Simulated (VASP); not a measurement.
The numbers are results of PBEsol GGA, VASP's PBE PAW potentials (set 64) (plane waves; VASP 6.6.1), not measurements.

Input for VASP

**POSCAR**
```
CsAu
1
    4.1710084231     0.0000000000     0.0000000000
    0.0000000000     4.1710084231     0.0000000000
    0.0000000000     0.0000000000     4.1710084231
Cs Au
1 1
Direct
  0.0000000000   0.0000000000   0.0000000000
  0.5000000000   0.5000000000   0.5000000000
```

### KPOINTS
```
Automatic
0
gamma
  11 11 11
0 0 0
```

INCAR:
```
SYSTEM=CsAu
PREC=Accurate; ENCUT=400; LREAL=.FALSE.
LASPH=.TRUE.; NBANDS=42
EDIFF=1E-7; NELM=100; ALGO=Normal
LMAXMIX=6
ISMEAR=0; SIGMA=0.01
GGA=PS
LWAVE=.FALSE.; LCHARG=.FALSE.; NEDOS=1001
LOPTICS=.TRUE.; CSHIFT=0.1
```

POTCAR, in this order: Cs_sv Au (PBE.64 set). Program: vasp_std.

Output

**OSZICAR**
```
       N       E                     dE             d eps       ncg     rms          rms(c)
DAV:   1     0.100775964760E+03    0.10078E+03   -0.67421E+03  4704   0.343E+02
DAV:   2    -0.118448082664E+01   -0.10196E+03   -0.90496E+02  5764   0.101E+02
DAV:   3    -0.532603062250E+01   -0.41415E+01   -0.41013E+01  5772   0.197E+01
DAV:   4    -0.534546619452E+01   -0.19436E-01   -0.19432E-01  5438   0.138E+00
DAV:   5    -0.534562650504E+01   -0.16031E-03   -0.16031E-03  5656   0.132E-01    0.257E+00
DAV:   6    -0.523746117860E+01    0.10817E+00   -0.10502E-01  5412   0.142E+00    0.869E-01
DAV:   7    -0.521507240838E+01    0.22389E-01   -0.10554E-02  5388   0.407E-01    0.467E-01
DAV:   8    -0.521044633989E+01    0.46261E-02   -0.59451E-03  5538   0.302E-01    0.188E-01
DAV:   9    -0.521062940503E+01   -0.18307E-03   -0.71024E-04  5540   0.770E-02    0.245E-02
DAV:  10    -0.521064220746E+01   -0.12802E-04   -0.28219E-05  5510   0.143E-02    0.896E-03
DAV:  11    -0.521064327784E+01   -0.10704E-05   -0.20752E-06  5442   0.564E-03    0.122E-03
DAV:  12    -0.521064345936E+01   -0.18152E-06   -0.13846E-07  5830   0.115E-03    0.946E-04
DAV:  13    -0.521064360749E+01   -0.14813E-06   -0.15130E-08  4818   0.380E-04    0.102E-04
DAV:  14    -0.521064359205E+01    0.15438E-07   -0.49824E-10  2912   0.749E-05
   1 F= -.52106436E+01 E0= -.52106436E+01  d E =-.202537E-35
 imaginary and real dielectric function
```

OUTCAR:
```
------------------------ aborting loop because EDIFF is reached ----------------------------------------
  FORCE on cell =-STRESS in cart. coord.  units (eV):
  Direction    XX          YY          ZZ          XY          YZ          ZX
  --------------------------------------------------------------------------------------
  Total       -0.0193487     -0.0193487     -0.0193487      0.0000000      0.0000000     -0.0000000
  in kB       -0.4272087     -0.4272087     -0.4272087      0.0000000      0.0000000     -0.0000000
  external PRESSURE =      -0.4272087 kB  Pullay stress =       0.0000000 kB
  volume of cell :       72.56
      direct lattice vectors                 reciprocal lattice vectors
     4.171008423  0.000000000  0.000000000     0.239750175  0.000000000  0.000000000
     0.000000000  4.171008423  0.000000000     0.000000000  0.239750175  0.000000000
     0.000000000  0.000000000  4.171008423     0.000000000  0.000000000  0.239750175
 POSITION                                       TOTAL-FORCE (eV/Angst)
 -----------------------------------------------------------------------------------
      0.00000      0.00000      0.00000         0.000000      0.000000      0.000000
      2.08550      2.08550      2.08550         0.000000      0.000000      0.000000
 -----------------------------------------------------------------------------------
    total drift:                                0.000000      0.000000      0.000000
  FREE ENERGIE OF THE ION-ELECTRON SYSTEM (eV)
  ---------------------------------------------------
  free  energy   TOTEN  =        -5.2106435921 eV

  energy  without entropy=       -5.2106435921  energy(sigma->0) =       -5.21064359

 plasma frequency squared (from intraband transitions) (eV^2)
  --------------------------------------------------------------------------------------
       0.000       0.000      -0.000
       0.000       0.000      -0.000
      -0.000       0.000       0.000

 plasma frequency squared (from interband transitions, int dw w eps(2)(w)) (eV^2)
  --------------------------------------------------------------------------------------
     339.304       0.000      -0.000       0.000      -0.000       0.000
      -0.000      -0.000     339.304       0.000       0.000       0.000
      -0.000      -0.000       0.000      -0.000     339.304       0.000
```
(Selected blocks of OUTCAR.)

The structure comes from a computed database's CsAu entry (Pm-3m); how it stands against other phases isn't given here. It was relaxed first, which changed the volume by -8 %.
